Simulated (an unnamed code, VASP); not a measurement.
# CdTe: VASP beside the unnamed code, part 2 of 2

One calculation is typed for both programs; each brings its own data sets. How far apart do they land? The cell is taken from a series of runs on this material, whose earlier steps may have relaxed, scaled, displaced or heated it; both programs get it as it stands.

VASP 6.6.1 and the unnamed code.

So far. Step 2 (VASP: single point, HSE06): The run ends at a pressure of -1.23 GPa.

## Step 3: unnamed code: single point, HSE06

Level of this step: the unnamed code beside VASP: Kohn-Sham DFT, plane waves, HSE06 (unnamed code).

The unnamed code runs on its PAW soft_1 files.

The same cell, functional, mesh and smearing now go to the unnamed code.

The input, input.yaml:

```yaml
crystal:
  lattice:
    - [0.0, 3.3084756235, 3.3084756235]
    - [3.3084756235, 0.0, 3.3084756235]
    - [3.3084756235, 3.3084756235, 0.0]
  atoms:
    - { symbol: Te, position: [0.75, 0.75, 0.75] }
    - { symbol: Cd, position: [0.0, 0.0, 0.0] }
kpoints:
  mp_grid: { grid: [5, 5, 5] }
scf:
  occupations: { method: fermi_dirac, width: 0.02 }
hamiltonian:
  xc: hse06
  pseudopotentials: { kind: paw, paw: { folder: soft_1 } }
basis:
  ecutwfc: 600
output:
  forces: true
  stress: true
```

On the command line:

```console
$ dft run input.yaml --threads 8 --pin off --max-ram 18432MiB --backend cpu --events-out ev --progress --plain --runs-dir out
```

Numbers of over 12 decimals in the logs are rounded to 6 here.

Output:

```text
Warning: output.stress: scf.convergence.dr2_threshold = 1e-7 eV (the SCF's general default) is looser than the 2e-10 eV advised for a printed stress (1e-10 eV for each atom of the cell: 2). What an SCF threshold leaves in a stress goes as its square root, and in the free energy as the threshold itself, and one threshold admits the most on a small cell: [figures from the program's tests cut] Set scf.convergence.dr2_threshold to 2e-10 eV or tighter. The threshold is an SCF's pass mark: one that does not reach it within its budget of iterations ends unconverged, or closes short of it on a stop that the run arms, and scf.convergence.dr2_threshold's page says what that costs each kind of run
Warning: output.stress: scf.exx.energy_threshold = 1e-6 eV is looser than the 2e-8 eV advised for a stress under a hybrid functional (1e-8 eV for each atom of the cell: 2). Every SCF of the exchange loop can meet its threshold on dr2 while the loop round them stops early: no threshold on dr2 bounds what that leaves in the stress. Set scf.exx.energy_threshold to 2e-8 eV or tighter. The threshold is the loop's pass mark: a loop that does not reach it within its budget of cycles ends unconverged, and scf.exx.energy_threshold's page has the law
Engine: dft, aarch64-unknown-linux-gnu
Pseudopotentials: kind: paw
Pseudopotential: Te, paw, valence charge 16, recommended cutoff 420 eV (normal), soft_1/Te.paw
Pseudopotential: Cd, paw, valence charge 20, recommended cutoff 420 eV (normal), soft_1/Cd.paw
Functional definition: HSE06
  parameter a = 0.25
  parameter omega = 0.11/bohr
  exchange = pbe_x - a*pbe_x_sr(omega) + a*exact_x_sr(omega)
  correlation = pbe_c
Crystal: 2 atoms, lattice volume = 72.429 Å³
Basis set: ecut = 600 eV, 2421 PW (Γ), exchange–correlation on 80×80×80 points (8 copies of the dense FFT grid, shifted against one another)
Bands: 22, of which v1, the nominal top of the filled ones, is band 18 counted from 1 (17 counted from 0)
Symmetry: 24 space group operations
Space group: F-43m (ITA 216), of the structure as read, at distance tolerance 4.2e-5 Å
k-points: 10 of 125 (time reversal used)
Non-local potential: Te, projectors of the file, l = 0: 2, l = 1: 2, l = 2: 2, l = 3: 1
Non-local potential: Cd, projectors of the file, l = 0: 3, l = 1: 2, l = 2: 2, l = 3: 1
PAW form: soft (Blöchl's): semilocal exchange-correlation on the pseudo side does not see the compensation charge
PAW frozen core: Te, regenerated for the run's functional, and the local potential with it (the file was generated under x = pbe(κ = 0.804, μ = 0.219515), c = pbe(β = 0.066725))
PAW frozen core: Cd, regenerated for the run's functional, and the local potential with it (the file was generated under x = pbe(κ = 0.804, μ = 0.219515), c = pbe(β = 0.066725))
PAW one-centre angular grid: Te, 590 points (default); XC on 64 Gauss nodes
PAW one-centre angular grid: Cd, 590 points (default); XC on 64 Gauss nodes
Initial density: superposition of atomic densities (chi_scale 0.1, normalization cell, long waves kept (reshape's long-wave potential 0.00 eV rms))
Initial wavefunctions: pseudopotential atomic-orbital guess
Functional: x = pbe(κ = 0.804, μ = 0.219515), c = pbe(β = 0.066725), warm-up for x = pbe(κ = 0.804, μ = 0.219515) + 0.25 (exact − pbe) at short range (hse, ω = 0.207870 Å⁻¹), c = pbe(β = 0.066725); HSE06 as pw.x's `hse` composes it (authors' and Libxc's form: `xc: wpbeh`)
iter 1 solved again at ethr=6.18e-4 eV; its pass at ethr=1.00e-1 eV (dr2=2.22e-1 eV) is discarded
SCF iter   1: F=—  HF=-15235.517960 eV  |F-HF|=—  |Δ(HF+E_count)|=         —  Δρ=2.07e-2  dr2=2.17e-1  ethr=6.18e-4  ⟨swp⟩=5.0  Hψ=1259  notcnv=0
preconditioner: auto → none  [insulator: Δε(μ)=0.486 eV  Ē_g=11.345 eV  σ=0.020 eV  W_gap=1.00  n_scr=14 (ndim 8)  ℏωp=18.5 eV  f_vac=0.180  D(μ)=0.00/eV (n_scr^D=0)]
SCF iter   2: F=—  HF=-15235.488981 eV  |F-HF|=—  |Δ(HF+E_count)|=   2.90e-2  Δρ=8.61e-3  dr2=4.52e-2  ethr=6.04e-4  ⟨swp⟩=3.0  Hψ=559  notcnv=0
SCF iter   3: F=—  HF=-15235.491122 eV  |F-HF|=—  |Δ(HF+E_count)|=   2.14e-3  Δρ=4.12e-3  dr2=7.73e-3  ethr=1.26e-4  ⟨swp⟩=3.3  Hψ=558  notcnv=0
iter 4 solved again at ethr=2.69e-7 eV; its pass at ethr=2.15e-5 eV (dr2=9.67e-5 eV) is discarded
SCF iter   4: F=—  HF=-15235.492222 eV  |F-HF|=—  |Δ(HF+E_count)|=   1.10e-3  Δρ=5.71e-4  dr2=9.93e-5  ethr=2.69e-7  ⟨swp⟩=4.0  Hψ=1064  notcnv=0
SCF iter   5: F=-15235.492283 eV  HF=-15235.492285 eV  |F-HF|=1.55e-6  |Δ(HF+E_count)|=   6.26e-5  Δρ=1.36e-4  dr2=9.26e-6  ethr=2.69e-7  ⟨swp⟩=3.1  Hψ=481  notcnv=0
SCF 1 stopped early in 5 iterations: F = -15235.492283 eV  dr2 = 9.26e-6
  greatest PAW one-centre occupation: 1.000 electrons in one spin orbital (limit 2), on the Cd atom at site 1 (counted from 0), in its partial waves of l = 0
Initial density: handed on by an earlier stage of this run
Initial wavefunctions: those handed on with the density
Functional: x = pbe(κ = 0.804, μ = 0.219515) + 0.25 (exact − pbe) at short range (hse, ω = 0.207870 Å⁻¹), c = pbe(β = 0.066725); HSE06 as pw.x's `hse` composes it (authors' and Libxc's form: `xc: wpbeh`)
Exchange kernel: α = 0.2500, screened, ω = 0.2079 Å⁻¹, Wigner–Seitz truncation, v(0) = 1046.5024 eV·Å³, q-mesh 5×5×5, nearest image of the exchange supercell L = 23.39 Å, pair-density grid 24×24×24, without the augmentation charges, whose exchange is taken in its separable form by FFT convolution over the k-point mesh (sized by the pseudopotential files, 32×32×32 at the most), smooth part of the exact exchange by density-matrix convolution
Frozen-core exchange: fock
SCF iter   1: F=—  HF=-15243.791697 eV  |F-HF|=—  |Δ(HF+E_count)|=         —  Δρ=5.94e-3  dr2=1.87e-2  ethr=2.57e-7  ⟨swp⟩=7.8  Hψ=1098  notcnv=0
preconditioner: auto → none  [insulator: Δε(μ)=1.360 eV  Ē_g=12.981 eV  σ=0.020 eV  W_gap=1.00  n_scr=14 (ndim 8)  ℏωp=18.5 eV  f_vac=0.206  D(μ)=0.00/eV (n_scr^D=0)]
SCF iter   2: F=—  HF=-15243.786788 eV  |F-HF|=—  |Δ(HF+E_count)|=   4.91e-3  Δρ=1.52e-3  dr2=1.71e-3  ethr=2.57e-7  ⟨swp⟩=4.3  Hψ=774  notcnv=0
SCF iter   3: F=—  HF=-15243.795120 eV  |F-HF|=—  |Δ(HF+E_count)|=   8.33e-3  Δρ=1.20e-3  dr2=7.25e-4  ethr=2.57e-7  ⟨swp⟩=4.3  Hψ=755  notcnv=0
SCF iter   4: F=—  HF=-15243.794976 eV  |F-HF|=—  |Δ(HF+E_count)|=   1.44e-4  Δρ=1.90e-4  dr2=3.80e-5  ethr=2.57e-7  ⟨swp⟩=4.0  Hψ=564  notcnv=0
SCF iter   5: F=—  HF=-15243.795138 eV  |F-HF|=—  |Δ(HF+E_count)|=   1.61e-4  Δρ=1.15e-4  dr2=1.12e-5  ethr=4.18e-8  ⟨swp⟩=4.2  Hψ=604  notcnv=0
SCF iter   6: F=-15243.795134 eV  HF=-15243.795134 eV  |F-HF|=1.30e-8  |Δ(HF+E_count)|=   3.17e-6  Δρ=1.76e-5  dr2=1.27e-6  ethr=2.78e-8  ⟨swp⟩=3.0  Hψ=485  notcnv=0
SCF 2 stopped early in 6 iterations: F = -15243.795134 eV  dr2 = 1.27e-6
  greatest PAW one-centre occupation: 1.002 electrons in one spin orbital (limit 2), on the Cd atom at site 1 (counted from 0), in its partial waves of l = 0
hybrid outer 1: dexx = +9.541e-3 eV, tail = 4.00e-5 eV
Exchange kernel: α = 0.2500, screened, ω = 0.2079 Å⁻¹, Wigner–Seitz truncation, v(0) = 1046.5024 eV·Å³, q-mesh 5×5×5, nearest image of the exchange supercell L = 23.39 Å, pair-density grid 24×24×24, without the augmentation charges, whose exchange is taken in its separable form by FFT convolution over the k-point mesh (sized by the pseudopotential files, 32×32×32 at the most), smooth part of the exact exchange by density-matrix convolution
Frozen-core exchange: fock
SCF iter   1: F=—  HF=-15243.795097 eV  |F-HF|=—  |Δ(HF+E_count)|=         —  Δρ=3.82e-5  dr2=3.88e-7  ethr=5.55e-7  ⟨swp⟩=4.2  Hψ=536  notcnv=0
preconditioner: auto → none  [insulator: Δε(μ)=1.424 eV  Ē_g=12.928 eV  σ=0.020 eV  W_gap=1.00  n_scr=14 (ndim 8)  ℏωp=18.5 eV  f_vac=0.207  D(μ)=0.00/eV (n_scr^D=0)]
SCF iter   2: F=—  HF=-15243.795097 eV  |F-HF|=—  |Δ(HF+E_count)|=   1.36e-7  Δρ=1.69e-5  dr2=1.70e-7  ethr=9.81e-10  ⟨swp⟩=4.0  Hψ=655  notcnv=0
SCF iter   3: F=—  HF=-15243.795097 eV  |F-HF|=—  |Δ(HF+E_count)|=   1.47e-8  Δρ=4.27e-6  dr2=4.13e-8  ethr=3.75e-10  ⟨swp⟩=3.1  Hψ=491  notcnv=0
SCF iter   4: F=-15243.795097 eV  HF=-15243.795097 eV  |F-HF|=3.37e-9  |Δ(HF+E_count)|=   2.11e-7  Δρ=2.69e-6  dr2=3.72e-9  ethr=2.90e-11  ⟨swp⟩=4.2  Hψ=705  notcnv=0  defer=2
SCF 3 converged in 4 iterations: F = -15243.795097 eV  dr2 = 3.72e-9
  Residual-converged pass: ⟨swp⟩=2.2  Hψ=397  notcnv=0  max |occ|·‖R‖ = 2.3e-6 eV (tolerance 2.4e-6 eV)  dr2=3.73e-9  dr2_onsite=2.08e-9  max |Δocc| = 3.7e-25
hybrid outer 2: dexx = +3.554e-7 eV, tail = 2.99e-8 eV, Δε = 3.03e-3 eV (about 1.11e-4 eV left of the loop's levels)
hybrid SCF converged: 2 outer / 10 inner (+5 warm-up), last move |dexx| = 3.55e-7 eV, tail = 2.99e-8 eV
Stability not checked: this state was not tested for a lower state beside it, because the functional holds exact exchange (a hybrid, or Hartree-Fock), whose exchange loop this test does not read (fock_operator; see scf.lower_state_search)
Free energy (F): -15243.795097 eV
Frozen-core exchange: fock
Harris-Foulkes:  -15243.795097 eV  (|F-HF|=3.37e-9)
Internal energy: -15243.795097 eV  (E = F + TS)
E sigma→0 (E₀):  -15243.795097 eV
Fermi energy:    6.847440 eV
--- Per-component energies (eV) ---
  E_band       = -904.967735
  E_kinetic    = 612.533429
  E_local      = -5945.663085  (includes V_loc(G=0)·N_el)
  E_nonlocal   = 184.332326
  E_hartree    = 2796.944872
  E_xc         = -222.920672
  E_vxc        = -236.394946  (∫ρ·V_xc dr)
  E_exx        = -133.395582  (= α·E_x^exact, valence–valence)
  E_paw        = -8703.786615  (= ΣΔE_a)
  E_vpaw       = -846.875047  (= ΣTr[D̂ρ^β])
  E_aug_tail   = -0.000060  (compensation charges beyond the density's cutoff)
  E_ewald      = -3831.056998
  E_core_change = -0.782710  (= ΣΔE_core)
  E_smearing   = -0.000000  (= −TS)
  E_closure    = -0.000001  (closes the sum)
  Σ components = -15243.795097   (vs F -15243.795097, Δ=1.82e-12)
--- Forces (eV/Å), atoms counted from 1 ---
  atom   1  Te     0.00000000    -0.00000000    -0.00000000
  atom   2  Cd    -0.00000000     0.00000000     0.00000000
  max |Σ_I F_I| component: 1.16e-17 eV/Å
--- Stress (GPa, compression-positive) ---
       -0.877474      -0.000000      -0.000000
        0.000000      -0.877474       0.000000
        0.000000       0.000000      -0.877474
  P = ⅓ Tr σ = -0.8775 GPa (-8.775 kbar)
--- Band table (eV; the first three rows and the last of 10) ---
  k-point 0: bands = [... 14 lower, -3.1098, 6.1248, 6.1248, 6.1248, 7.5481]
  k-point 1: bands = [... 14 lower, -3.1107, 4.0508, 5.8380, 5.8380, 8.7524]
  k-point 2: bands = [... 14 lower, -2.8036, 2.0707, 5.4482, 5.4482, 8.7338]
  k-point 9: bands = [... 14 lower, -2.5597, 2.0835, 3.8683, 4.4892, 10.7610]
  guard bands above this table: 3 of the run's 22 bands. The solve was not asked for them (output.publish_guard_bands: true or output.eigenvalues: true publishes all)
```

Together with a second run for the bands (not shown), it took 5.8 min on 8 threads of Arm Neoverse V1, shared host.

In the SCF lines HF is the Harris–Foulkes energy and dr2 the Hartree energy of the density residual, in eV; the loop may stop once dr2 is under the threshold and the program's other checks hold. Hψ counts applications of the Hamiltonian.

The run ends at a pressure of -0.88 GPa.

## Step 4: Side by side

Known differences besides the potentials themselves: exact exchange at q = 0 is treated differently, which shows on coarse meshes; VASP keeps PBE cores, the unnamed code makes them for the functional; the data sets hold 36 valence electrons in the unnamed code (on its PAW soft_1 files) and 18 in VASP; the cutoff is 600 eV in the unnamed code and 400 eV in VASP; VASP takes a coarser grid for exact exchange (PRECFOCK = Fast). Total energies have different zeros and are not compared.

Compared:

```csv
quantity,unnamed code,VASP,difference
pressure (GPa),-0.88,-1.23,+0.36
gap on the k mesh (eV),1.423,1.345,+0.078
```

A gap on the mesh is an upper bound, since the band edges may lie between its points.

## Step 5: What came out

```
difference in gap on the k mesh (single point, HSE06) : 0.078 eV
```

What this shows: The difference in gap on the k mesh is 0.078 eV (single point, HSE06), at about the 0.08 eV picked in this series as the mark of a large difference. The data sets hold unlike numbers of valence electrons (36 in the unnamed code and 18 in VASP), so part of the differences may come from the potentials. Such differences can come from data sets, numerical settings and the points named under the comparisons, not from the functional's error against experiment.

[Lines on the potential files, build, host, timing and source positions are cut from VASP's logs without a mark.]

[Logs are printed without paths, hosts, clocks, repeated set-up lines and the standing remarks that a program may print on its own settings, such as how far it seeks lower states.]

[Hosts, paths, dates, database ids (printed as entryN), source tags and the programs' standing remarks are cut or masked in the printed files.]

[VASP runs that did not converge can be left out without a line of their own.]
